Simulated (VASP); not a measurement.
A convergence study with VASP on SnS2 (1T layered): one setting is varied, all else stays as given below, so the limit is that of these other settings. Each run relaxes cell and ions; the cell shown is the tightest run's result.

```
SnS2
1.0
    1.85016    -3.20457     0.00000
    1.85016     3.20457     0.00000
    0.00000     0.00000     6.76423
Sn S
1 2
Cartesian
  1.85016  -3.20457   0.00000
  1.85016   1.06819   1.47830
  1.85016  -1.06819   5.28593
```

The numbers are results of PBE GGA, VASP's PBE PAW potentials (set 64) (plane waves; VASP), not measurements. PBE has no dispersion term, so it holds the layers together too weakly: the relaxed layer spacing and volume are well above the real ones, and only their convergence is studied here. The tightest run used: 550 eV cut-off, 11×11×6 Γ-centred mesh, Gaussian smearing of 0.050 eV, potentials Sn_d S.

The reference is 11×11×6 mesh, which took about 20 core-minutes. Times come from single runs on busy shared machines, so they are rough: good to a factor of about 2.

Q: Of the settings 2×2×1 mesh; 3×3×2 mesh; 4×4×2 mesh; 5×5×2 mesh; 7×7×4 mesh; 8×8×4 mesh; 9×9×4 mesh; 10×10×5 mesh; 11×11×6 mesh, which is the lowest that keeps the difference from the reference in relaxed volume (Å³/atom) within 0.1 from there on, and what does it cost?

A: 7×7×4 mesh; its cost over the reference is about 1/3.
```csv
setting,absolute difference in relaxed volume (Å³/atom),cost over the reference
2×2×1 mesh,5.703,about 1/9
3×3×2 mesh,0.704,about 1/10
4×4×2 mesh,0.155,about 1/10
5×5×2 mesh,0.208,about 1/4
7×7×4 mesh,0.016,about 1/3
8×8×4 mesh,0.008,about 1/3
9×9×4 mesh,0.016,within a factor of 2
10×10×5 mesh,0.008,within a factor of 2
11×11×6 mesh,0.000,reference
```

Left out are rungs that failed or repeat a setting and relaxations that didn't move; long series are thinned to 24 rows.

The compound is SnS2 in the 1T layered structure.
